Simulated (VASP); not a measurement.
Computed with PBE GGA, VASP's PBE PAW potentials (set 64) (plane waves; VASP).

VASP input:

INCAR:
```
SYSTEM = CsPbCl3
PREC = Accurate
ENCUT = 400
EDIFF = 1E-7
NELM = 100
ALGO = Normal
LREAL = .FALSE.
LASPH = .TRUE.
ISMEAR = 0
SIGMA = 0.01
GGA = PE
LMAXMIX = 4
LWAVE = .FALSE.
LCHARG = .FALSE.
LOPTICS = .TRUE.
NBANDS = 78
NEDOS = 1001
CSHIFT = 0.1
```

### KPOINTS
```
Automatic mesh
0
Gamma
5 5 5
0 0 0
```

File POSCAR:
```
CsPbCl3
1
    5.7308003804    -0.0000000000     0.0000000000
    0.0000000000     5.7308003804     0.0000000000
   -0.0000000000    -0.0000000000     5.7308003804
Cs Pb Cl
1 1 3
Direct
  0.0000000000   0.0000000000   0.0000000000
  0.5000000000   0.5000000000   0.5000000000
  0.5000000000   0.0000000000   0.5000000000
  0.0000000000   0.5000000000   0.5000000000
  0.5000000000   0.5000000000   0.0000000000
```

POTCAR, in this order: Cs_sv Pb_d Cl (PBE.64 set). Program: vasp_std.

Output of the run:

**OUTCAR**
```
 ion  position               nearest neighbor table
   1  0.000  0.000  0.000-
   2  0.500  0.500  0.500-   3 2.87   4 2.87   5 2.87   5 2.87   3 2.87   4 2.87
   3  0.500  0.000  0.500-   2 2.87   2 2.87
   4  0.000  0.500  0.500-   2 2.87   2 2.87
   5  0.500  0.500  0.000-   2 2.87   2 2.87
  LATTYP: Found a simple cubic cell.
 ALAT       =     5.7308003804
 Subroutine PRICEL returns:
 Original cell was already a primitive cell.
 Subroutine GETGRP returns: Found 48 space group operations
The static configuration has the point symmetry O_h .
The dynamic configuration has the point symmetry O_h .
 Subroutine INISYM returns: Found 48 space group operations
 Subroutine IBZKPT returns following result:
 Found     10 irreducible k-points:

 Following reciprocal coordinates:
            Coordinates               Weight
  0.000000  0.000000  0.000000      1.000000
  0.200000  0.000000  0.000000      6.000000
  0.400000  0.000000  0.000000      6.000000
  0.200000  0.200000  0.000000     12.000000
  0.400000  0.200000  0.000000     24.000000
  0.400000  0.400000  0.000000     12.000000
  0.200000  0.200000  0.200000      8.000000
  0.400000  0.200000  0.200000     24.000000
  0.400000  0.400000  0.200000     24.000000
  0.400000  0.400000  0.400000      8.000000
   k-points           NKPTS =     10   k-points in BZ     NKDIM =     10   number of bands    NBANDS=     78
   number of dos      NEDOS =   1001   number of ions     NIONS =      5
   total plane-waves  NPLWV =  64000
   dimension x,y,z NGX =    40 NGY =   40 NGZ =   40
   dimension x,y,z NGXF=    80 NGYF=   80 NGZF=   80
   ions per type =               1   1   3
   PREC   = accura    normal or accurate (medium, high low for compatibility)
   ISTART =      0    job   : 0-new  1-cont  2-samecut
   ICHARG =      2    charge: 1-file 2-atom 10-const
   ISPIN  =      1    spin polarized calculation?
   LNONCOLLINEAR =      F non collinear calculations
   LSORBIT =      F    spin-orbit coupling
   INIWAV =      1    electr: 0-lowe 1-rand  2-diag
   ENCUT  =  400.0 eV  29.40 Ry    5.42 a.u.   9.35  9.35  9.35*2*pi/ulx,y,z
   NELM   =    100;   NELMIN=  2; NELMDL= -5     # of ELM steps
   EDIFF  = 0.1E-06   stopping-criterion for ELM
   LREAL  =      F    real-space projection
   NLSPLINE    = F    spline interpolate recip. space projectors
   LMAXMIX     =    4 max onsite mixed and CHGCAR
   VOSKOWN=      0    Vosko Wilk Nusair interpolation
   EDIFFG = 0.1E-05   stopping-criterion for IOM
   NSW    =      0    number of steps for IOM
   NBLOCK =      1;   KBLOCK =      1    inner block; outer block
   IBRION =     -1    ionic relax: 0-MD 1-quasi-New 2-CG
   NFREE  =      0    steps in history (QN), initial steepest desc. (CG)
   ISIF   =      2    stress and relaxation
   ISYM   =      2    0-nonsym 1-usesym 2-fastsym
   TEIN   =    0.0    initial temperature
   TEBEG  =    0.0;   TEEND  =   0.0 temperature during run
   SMASS  =  -3.00    Nose mass-parameter (am)
   PSTRESS=    0.0 pullay stress
   NELECT =      44.0000    total number of electrons
   EFERMI =   0.00;   METHOD = LEGACY
   ISMEAR =     0;   SIGMA  =   0.01  broadening in eV -4-tet -1-fermi 0-gaus
   IALGO  =     38    algorithm
   LDIAG  =      T    sub-space diagonalisation (order eigenvalues)
   IMIX   =      4    mixing-type and parameters
     AMIX     =   0.40;   BMIX     =  1.00
     AMIX_MAG =   1.60;   BMIX_MAG =  1.00
     AMIN     =   0.10
   GGA     = PE    functional components
   VOSKOWN =     0    Vosko Wilk Nusair interpolation
   LHFCALC =     F    Hartree Fock is set to
   LHFONE  =     F    Hartree Fock one center treatment
   AEXX    =    0.0000 exact exchange contribution
   IVDW    =     0    specifies the selected vdW correction
...
```

File OSZICAR:
```
       N       E                     dE             d eps       ncg     rms          rms(c)
DAV:   1     0.344285897730E+03    0.34429E+03   -0.13754E+04  1560   0.418E+02
DAV:   2     0.229582946098E+02   -0.32133E+03   -0.29150E+03  1728   0.133E+02
DAV:   3    -0.174680276341E+02   -0.40426E+02   -0.39307E+02  1854   0.542E+01
DAV:   4    -0.185165299595E+02   -0.10485E+01   -0.10463E+01  1928   0.960E+00
DAV:   5    -0.185435997218E+02   -0.27070E-01   -0.27067E-01  2096   0.158E+00    0.492E+00
DAV:   6    -0.176115223885E+02    0.93208E+00   -0.48483E-01  2256   0.533E+00    0.285E+00
DAV:   7    -0.175595216281E+02    0.52001E-01   -0.27171E-01  2312   0.158E+00    0.203E+00
DAV:   8    -0.175782739965E+02   -0.18752E-01   -0.71250E-02  1760   0.950E-01    0.127E+00
DAV:   9    -0.175700155451E+02    0.82585E-02   -0.82157E-03  2024   0.398E-01    0.335E-01
DAV:  10    -0.175703799184E+02   -0.36437E-03   -0.21467E-03  1768   0.100E-01    0.573E-02
DAV:  11    -0.175704535020E+02   -0.73584E-04   -0.90460E-05  1904   0.264E-02    0.398E-02
DAV:  12    -0.175704528613E+02    0.64067E-06   -0.72270E-06  1976   0.750E-03    0.176E-02
DAV:  13    -0.175704510659E+02    0.17954E-05   -0.25690E-06  1896   0.580E-03    0.257E-03
DAV:  14    -0.175704514885E+02   -0.42259E-06   -0.27795E-07  1960   0.141E-03    0.852E-04
DAV:  15    -0.175704513368E+02    0.15174E-06   -0.46947E-08  1666   0.946E-04    0.111E-03
DAV:  16    -0.175704513833E+02   -0.46553E-07   -0.10515E-08  1048   0.550E-04
   1 F= -.17570451E+02 E0= -.17570451E+02  d E =-.248473E-19
 imaginary and real dielectric function
```

### OUTCAR
```
------------------------ aborting loop because EDIFF is reached ----------------------------------------
  FORCE on cell =-STRESS in cart. coord.  units (eV):
  Direction    XX          YY          ZZ          XY          YZ          ZX
  --------------------------------------------------------------------------------------
  Total       -0.0265692     -0.0265692     -0.0265692     -0.0000000     -0.0000000      0.0000000
  in kB       -0.2261747     -0.2261747     -0.2261747     -0.0000000     -0.0000000      0.0000000
  external PRESSURE =      -0.2261747 kB  Pullay stress =       0.0000000 kB
  volume of cell :      188.21
      direct lattice vectors                 reciprocal lattice vectors
     5.730800380  0.000000000  0.000000000     0.174495696  0.000000000  0.000000000
     0.000000000  5.730800380  0.000000000     0.000000000  0.174495696  0.000000000
     0.000000000  0.000000000  5.730800380     0.000000000  0.000000000  0.174495696
 POSITION                                       TOTAL-FORCE (eV/Angst)
 -----------------------------------------------------------------------------------
      0.00000      0.00000      0.00000         0.000000      0.000000      0.000000
      2.86540      2.86540      2.86540         0.000000      0.000000      0.000000
      2.86540      0.00000      2.86540         0.000000      0.000000      0.000000
      0.00000      2.86540      2.86540         0.000000      0.000000      0.000000
      2.86540      2.86540      0.00000         0.000000      0.000000      0.000000
 -----------------------------------------------------------------------------------
    total drift:                                0.000000      0.000000     -0.000000
  FREE ENERGIE OF THE ION-ELECTRON SYSTEM (eV)
  ---------------------------------------------------
  free  energy   TOTEN  =       -17.5704513833 eV

  energy  without entropy=      -17.5704513833  energy(sigma->0) =      -17.57045138

 plasma frequency squared (from intraband transitions) (eV^2)
  --------------------------------------------------------------------------------------
       0.000       0.000       0.000
       0.000       0.000       0.000
       0.000       0.000       0.000

 plasma frequency squared (from interband transitions, int dw w eps(2)(w)) (eV^2)
  --------------------------------------------------------------------------------------
     249.507       0.000      -0.000       0.000      -0.000      -0.000
      -0.000      -0.000     249.507       0.000      -0.000      -0.000
      -0.000       0.000      -0.000       0.000     249.507       0.000
```
(Selected blocks of OUTCAR.)

The dielectric response may not be converged in the k-mesh: the 5 5 5 mesh misses the zone corner R (0.5 0.5 0.5), where the band edges of cubic CsPbCl3 lie.

The compound is CsPbCl3 in the cubic perovskite structure, the ideal cubic form; the compound distorts at low or room temperature. It was relaxed first, which changed the volume by +7 %.
